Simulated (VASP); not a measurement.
Computed with PBE GGA, VASP's PBE PAW potentials (set 64) (plane waves; VASP).

A VASP calculation is set up with these files.

**POSCAR**
```
ZnSe(110) slab
1
    5.7412593462     0.0000000000     0.0000000000
    0.0000000000     4.0596829613     0.0000000000
   -0.0000000000    -0.0000000000    31.4272506591
Zn Se
8 8
Direct
  0.9426922433   0.0000000000   0.7108478543
  0.5163256607   0.5000000000   0.6656094065
  0.0091558941   0.0000000000   0.5956273718
  0.5088279013   0.5000000000   0.5333595989
  0.0088279013   0.0000000000   0.4666404011
  0.5091558941   0.5000000000   0.4043726282
  0.0163256607   0.0000000000   0.3343905935
  0.4426922433   0.5000000000   0.2891521457
  0.2633171919   0.0000000000   0.6607053699
  0.7439038446   0.5000000000   0.7319438161
  0.2585006321   0.0000000000   0.5315139081
  0.7572766319   0.5000000000   0.5982506967
  0.2572766319   0.0000000000   0.4017493033
  0.7585006321   0.5000000000   0.4684860919
  0.2439038446   0.0000000000   0.2680561839
  0.7633171919   0.5000000000   0.3392946301
```

INCAR:
```
SYSTEM = ZnSe(110) slab
PREC = Normal
ENCUT = 400
EDIFF = 1E-5
NELM = 100
ALGO = Normal
LREAL = .FALSE.
LASPH = .TRUE.
ISMEAR = 0
SIGMA = 0.05
GGA = PE
LMAXMIX = 4
LWAVE = .TRUE.
LCHARG = .FALSE.
NELMIN = 4
LDIPOL = .TRUE.
IDIPOL = 3
DIPOL = 0.5 0.5 0.5
IBRION = 2
ISIF = 2
NSW = 120
EDIFFG = -0.03
```

KPOINTS:
```
Regular mesh
0
Gamma
 4 5 1
0 0 0
```

POTCAR, in this order: Zn Se (PBE.64 set). Program: vasp_std.

The resulting files:

OUTCAR:
```
 ion  position               nearest neighbor table
   1  0.943  0.000  0.711-  10 2.42  10 2.42   9 2.42
   2  0.516  0.500  0.666-  10 2.46   9 2.50   9 2.50  12 2.53
   3  0.009  0.000  0.596-  11 2.47  12 2.49  12 2.49   9 2.51
   4  0.509  0.500  0.533-  11 2.49  11 2.49  12 2.49  14 2.49
   5  0.009  0.000  0.467-  14 2.49  14 2.49  13 2.49  11 2.49
   6  0.509  0.500  0.404-  14 2.47  13 2.49  13 2.49  16 2.51
   7  0.016  0.000  0.334-  15 2.46  16 2.50  16 2.50  13 2.53
   8  0.443  0.500  0.289-  15 2.42  15 2.42  16 2.42
   9  0.263  0.000  0.661-   1 2.42   2 2.50   2 2.50   3 2.51
  10  0.744  0.500  0.732-   1 2.42   1 2.42   2 2.46
  11  0.259  0.000  0.532-   3 2.47   4 2.49   4 2.49   5 2.49
  12  0.757  0.500  0.598-   4 2.49   3 2.49   3 2.49   2 2.53
  13  0.257  0.000  0.402-   5 2.49   6 2.49   6 2.49   7 2.53
  14  0.759  0.500  0.468-   6 2.47   5 2.49   5 2.49   4 2.49
  15  0.244  0.000  0.268-   8 2.42   8 2.42   7 2.46
  16  0.763  0.500  0.339-   8 2.42   7 2.50   7 2.50   6 2.51
  LATTYP: Found a simple orthorhombic cell.
 ALAT       =     4.0596829613
 B/A-ratio  =     1.4142137209
 C/A-ratio  =     7.7413066386
 Subroutine PRICEL returns:
 Original cell was already a primitive cell.
 Subroutine GETGRP returns: Found  4 space group operations
The static configuration has the point symmetry C_1h.
 The point group associated with its full space group is C_2v.
The dynamic configuration has the point symmetry C_1h.
 Subroutine INISYM returns: Found  4 space group operations
 Subroutine IBZKPT returns following result:
 Found      9 irreducible k-points:

 Following reciprocal coordinates:
            Coordinates               Weight
  0.000000  0.000000  0.000000      1.000000
  0.250000  0.000000  0.000000      2.000000
  0.500000  0.000000  0.000000      1.000000
  0.000000  0.200000  0.000000      2.000000
  0.250000  0.200000  0.000000      4.000000
  0.500000  0.200000  0.000000      2.000000
  0.000000  0.400000  0.000000      2.000000
...
```

**OSZICAR**
```
       N       E                     dE             d eps       ncg     rms          rms(c)
DAV:   1     0.961747116954E+03    0.96175E+03   -0.53307E+04  1588   0.130E+03
DAV:   2     0.791730031355E+02   -0.88257E+03   -0.85157E+03  1748   0.323E+02
DAV:   3    -0.437047390124E+02   -0.12288E+03   -0.12180E+03  1804   0.127E+02
DAV:   4    -0.498206552894E+02   -0.61159E+01   -0.60866E+01  1736   0.254E+01
DAV:   5    -0.499762202407E+02   -0.15556E+00   -0.15540E+00  1760   0.372E+00    0.131E+01
DAV:   6    -0.473568571960E+02    0.26194E+01   -0.59769E+00  2156   0.345E+01    0.100E+01
DAV:   7    -0.473598130902E+02   -0.29559E-02   -0.53599E+00  1688   0.717E+00    0.318E+00
DAV:   8    -0.473277290714E+02    0.32084E-01   -0.30719E-01  1840   0.574E+00    0.955E-01
DAV:   9    -0.473255806404E+02    0.21484E-02   -0.80180E-02  1872   0.381E+00    0.369E-01
DAV:  10    -0.473260464898E+02   -0.46585E-03   -0.12288E-02  1792   0.160E+00    0.198E-01
DAV:  11    -0.473269958211E+02   -0.94933E-03   -0.39698E-03  1808   0.435E-01    0.976E-02
DAV:  12    -0.473274598625E+02   -0.46404E-03   -0.11157E-03  1680   0.298E-01    0.494E-02
DAV:  13    -0.473274883401E+02   -0.28478E-04   -0.16758E-04  1792   0.239E-01    0.222E-02
DAV:  14    -0.473275347588E+02   -0.46419E-04   -0.57865E-05  1602   0.717E-02    0.109E-02
DAV:  15    -0.473275784990E+02   -0.43740E-04   -0.25544E-05  1134   0.598E-02    0.611E-03
DAV:  16    -0.473276029232E+02   -0.24424E-04   -0.79741E-06  1060   0.279E-02    0.340E-03
DAV:  17    -0.473276121877E+02   -0.92644E-05   -0.31999E-06  1016   0.191E-02
   1 F= -.47327612E+02 E0= -.47327612E+02  d E =-.473276E+02
       N       E                     dE             d eps       ncg     rms          rms(c)
DAV:   1    -0.473279333495E+02   -0.33043E-03   -0.73307E-02  1614   0.957E-01    0.643E-02
DAV:   2    -0.473280416020E+02   -0.10825E-03   -0.12472E-03  1992   0.182E-01    0.237E-02
DAV:   3    -0.473280477217E+02   -0.61197E-05   -0.90038E-05  1744   0.433E-02    0.186E-02
DAV:   4    -0.473280486092E+02   -0.88757E-06   -0.38104E-06   944   0.366E-02
   2 F= -.47328049E+02 E0= -.47328049E+02  d E =-.436422E-03
```

OUTCAR:
```
------------------------ aborting loop because EDIFF is reached ----------------------------------------
  FORCE on cell =-STRESS in cart. coord.  units (eV):
  Direction    XX          YY          ZZ          XY          YZ          ZX
  --------------------------------------------------------------------------------------
  Total       -1.3449632     -2.0643722     -1.0377876      0.0000000      0.0000000      0.0000000
  in kB       -2.9418147     -4.5153654     -2.2699348      0.0000000      0.0000000      0.0000000
  external PRESSURE =      -3.2423716 kB  Pullay stress =       0.0000000 kB
  volume of cell :      732.50
      direct lattice vectors                 reciprocal lattice vectors
     5.741259346  0.000000000  0.000000000     0.174177814  0.000000000  0.000000000
     0.000000000  4.059682961  0.000000000     0.000000000  0.246324654  0.000000000
     0.000000000  0.000000000 31.427250659     0.000000000  0.000000000  0.031819519
  FREE ENERGIE OF THE ION-ELECTRON SYSTEM (eV)
  ---------------------------------------------------
  free  energy   TOTEN  =       -47.3280486092 eV

  energy  without entropy=      -47.3280486092  energy(sigma->0) =      -47.32804861

 reached required accuracy - stopping structural energy minimisation
```
(Selected blocks of OUTCAR.)

CONTCAR:
```
ZnSe(110) slab
   1.00000000000000
     5.7412593461999997    0.0000000000000000    0.0000000000000000
     0.0000000000000000    4.0596829613000001    0.0000000000000000
     0.0000000000000000    0.0000000000000000   31.4272506591000003
  Zn              Se
     8     8
Direct
     0.9424665495473687    0.0000000000000000    0.7108679845166487
     0.5161508254035331    0.5000000000000000    0.6655893607127739
     0.0091808938576827    0.0000000000000000    0.5956732281340501
     0.5088923152459901    0.5000000000000000    0.5333753116692532
     0.0088923152459901    0.0000000000000000    0.4666246883307467
     0.5091808938576827    0.5000000000000000    0.4043267718659499
     0.0161508254035331    0.0000000000000000    0.3344106392872261
     0.4424665495473687    0.5000000000000000    0.2891320154833513
     0.2634035137996509    0.0000000000000000    0.6606589186903004
     0.7440689541054760    0.5000000000000000    0.7319074813191644
     0.2586328605888895    0.0000000000000000    0.5315313587043132
     0.7572040873514072    0.5000000000000000    0.5982069745669327
     0.2572040873514072    0.0000000000000000    0.4017930254330673
     0.7586328605888896    0.5000000000000000    0.4684686412956868
     0.2440689541054760    0.0000000000000000    0.2680925186808356
     0.7634035137996509    0.5000000000000000    0.3393410813096997
```

The cell is a thin slab with vacuum, built from ZnSe (zinc blende): (110) face.
